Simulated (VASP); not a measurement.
These are PBE GGA, VASP's PBE PAW potentials (set 64) (plane waves; VASP) values and carry that method's errors.

VASP input:

KPOINTS:
```
Automatic mesh
0
Gamma
6 6 6
0 0 0
```

File POSCAR:
```
Mg2Si
1.0
  0.0000000000   3.1799738354   3.1799738354
  3.1799738354   0.0000000000   3.1799738354
  3.1799738354   3.1799738354   0.0000000000
Mg Si
2 1
direct
  0.2500000000   0.2500000000   0.2500000000
  0.7500000000   0.7500000000   0.7500000000
  1.0000000000   0.0000000000   1.0000000000
```

INCAR:
```
PREC = Accurate
LWAVE = F
SIGMA = 0.05
NFREE = 2
ENCUT = 530   # plane-wave cut-off (eV)
LCHARG = F
GGA = PE   # PBE
NELM = 100   # most electronic steps
ALGO = Normal   # blocked Davidson
IBRION = 6   # finite differences
LASPH = T   # aspherical one-centre terms
ISMEAR = 0
POTIM = 0.015   # step
SYSTEM = Mg2Si
NSW = 1
EDIFF = 1E-7   # SCF stop (eV)
ISIF = 3
LREAL = F
```

POTCAR, in this order: Mg Si (PBE.64 set). Program: vasp_std.

The resulting files:

OUTCAR:
```
 ion  position               nearest neighbor table
   1  0.250  0.250  0.250-   3 2.75   3 2.75   3 2.75   3 2.75   2 3.18   2 3.18   2 3.18   2 3.18
                             2 3.18   2 3.18
   2  0.750  0.750  0.750-   3 2.75   3 2.75   3 2.75   3 2.75   1 3.18   1 3.18   1 3.18   1 3.18
                             1 3.18   1 3.18
   3  0.000  0.000  0.000-   2 2.75   1 2.75   2 2.75   1 2.75   2 2.75   2 2.75   1 2.75   1 2.75
  LATTYP: Found a face centered cubic cell.
 ALAT       =     6.3599476708
 Subroutine PRICEL returns:
 Original cell was already a primitive cell.
 Subroutine GETGRP returns: Found 48 space group operations
The static configuration has the point symmetry O_h .
The dynamic configuration has the point symmetry O_h .
 Subroutine INISYM returns: Found 48 space group operations
 Subroutine IBZKPT returns following result:
 Found     16 irreducible k-points:

 Following reciprocal coordinates:
            Coordinates               Weight
  0.000000  0.000000  0.000000      1.000000
  0.166667  0.000000  0.000000      8.000000
  0.333333  0.000000  0.000000      8.000000
  0.500000  0.000000  0.000000      4.000000
  0.166667  0.166667  0.000000      6.000000
  0.333333  0.166667  0.000000     24.000000
  0.500000  0.166667  0.000000     24.000000
 -0.333333  0.166667  0.000000     24.000000
 -0.166667  0.166667  0.000000     12.000000
  0.333333  0.333333  0.000000      6.000000
  0.500000  0.333333  0.000000     24.000000
 -0.333333  0.333333  0.000000     12.000000
  0.500000  0.500000  0.000000      3.000000
  0.500000  0.333333  0.166667     24.000000
 -0.333333  0.333333  0.166667     24.000000
 -0.333333  0.500000  0.166667     12.000000
 Subroutine IBZKPT_HF returns following result:
   k-points           NKPTS =     16   k-points in BZ     NKDIM =     16   number of bands    NBANDS=      8
   number of dos      NEDOS =    301   number of ions     NIONS =      3
   total plane-waves  NPLWV =  46656
   dimension x,y,z NGX =    36 NGY =   36 NGZ =   36
   dimension x,y,z NGXF=    72 NGYF=   72 NGZF=   72
   ions per type =               2   1
   PREC   = accura    normal or accurate (medium, high low for compatibility)
   ISTART =      0    job   : 0-new  1-cont  2-samecut
   ICHARG =      2    charge: 1-file 2-atom 10-const
   ISPIN  =      1    spin polarized calculation?
   LNONCOLLINEAR =      F non collinear calculations
   LSORBIT =      F    spin-orbit coupling
   INIWAV =      1    electr: 0-lowe 1-rand  2-diag
   ENCUT  =  530.0 eV  38.95 Ry    6.24 a.u.   8.44  8.44  8.44*2*pi/ulx,y,z
   NELM   =    100;   NELMIN=  2; NELMDL= -5     # of ELM steps
   EDIFF  = 0.1E-06   stopping-criterion for ELM
   LREAL  =      F    real-space projection
   NLSPLINE    = F    spline interpolate recip. space projectors
   LMAXMIX     =    2 max onsite mixed and CHGCAR
   VOSKOWN=      0    Vosko Wilk Nusair interpolation
   EDIFFG = 0.1E-05   stopping-criterion for IOM
   NSW    =     73    number of steps for IOM
   NBLOCK =      1;   KBLOCK =     73    inner block; outer block
   IBRION =      6    ionic relax: 0-MD 1-quasi-New 2-CG
   NFREE  =      2    steps in history (QN), initial steepest desc. (CG)
   ISIF   =      3    stress and relaxation
   ISYM   =      2    0-nonsym 1-usesym 2-fastsym
   TEIN   =    0.0    initial temperature
   TEBEG  =    0.0;   TEEND  =   0.0 temperature during run
   SMASS  =  -3.00    Nose mass-parameter (am)
   PSTRESS=    0.0 pullay stress
   NELECT =       8.0000    total number of electrons
   EFERMI =   0.00;   METHOD = LEGACY
   ISMEAR =     0;   SIGMA  =   0.05  broadening in eV -4-tet -1-fermi 0-gaus
   IALGO  =     38    algorithm
   LDIAG  =      T    sub-space diagonalisation (order eigenvalues)
   IMIX   =      4    mixing-type and parameters
     AMIX     =   0.40;   BMIX     =  1.00
     AMIX_MAG =   1.60;   BMIX_MAG =  1.00
...
```

### OUTCAR
```


   1 f  =    8.196023 THz    51.497129 2PiTHz  273.389889 cm-1    33.896011 meV

   2 f  =    8.196023 THz    51.497129 2PiTHz  273.389889 cm-1    33.896011 meV

   3 f  =    8.196023 THz    51.497129 2PiTHz  273.389889 cm-1    33.896011 meV

   4 f  =    7.678519 THz    48.245560 2PiTHz  256.127838 cm-1    31.755790 meV

   5 f  =    7.678519 THz    48.245560 2PiTHz  256.127838 cm-1    31.755790 meV

   6 f  =    7.678519 THz    48.245560 2PiTHz  256.127838 cm-1    31.755790 meV

   7 f/i=    0.001326 THz     0.008328 2PiTHz    0.044214 cm-1     0.005482 meV

   8 f/i=    0.001326 THz     0.008328 2PiTHz    0.044214 cm-1     0.005482 meV

   9 f/i=    0.001326 THz     0.008328 2PiTHz    0.044214 cm-1     0.005482 meV

 ELASTIC MODULI CONTR FROM IONIC RELAXATION (kBar)
 Direction    XX          YY          ZZ          XY          YZ          ZX
 --------------------------------------------------------------------------------
 XX          -0.0000     -0.0000     -0.0000      0.0000      0.0000      0.0000
 YY          -0.0000     -0.0000     -0.0000      0.0000      0.0000     -0.0000
 ZZ          -0.0000     -0.0000     -0.0000      0.0000      0.0000      0.0000
 XY           0.0000      0.0000      0.0000    -19.6599     -0.0000      0.0000
 YZ           0.0000      0.0000      0.0000     -0.0000    -19.6599      0.0000
 ZX           0.0000     -0.0000      0.0000      0.0000      0.0000    -19.6599
 --------------------------------------------------------------------------------

 TOTAL ELASTIC MODULI (kBar)
 Direction    XX          YY          ZZ          XY          YZ          ZX
 --------------------------------------------------------------------------------
 XX        1165.5058    239.6287    239.6287      0.0000      0.0000     -0.0000
 YY         239.6287   1165.5058    239.6287     -0.0000      0.0000     -0.0000
 ZZ         239.6287    239.6287   1165.5058      0.0000     -0.0000      0.0000
 XY           0.0000     -0.0000      0.0000    447.5281     -0.0000      0.0000
 YZ           0.0000      0.0000     -0.0000     -0.0000    447.5281      0.0000
 ZX          -0.0000     -0.0000      0.0000      0.0000      0.0000    447.5281
 --------------------------------------------------------------------------------
```
(Selected blocks of OUTCAR.)

The compound is Mg2Si in the antifluorite structure. It was relaxed first.
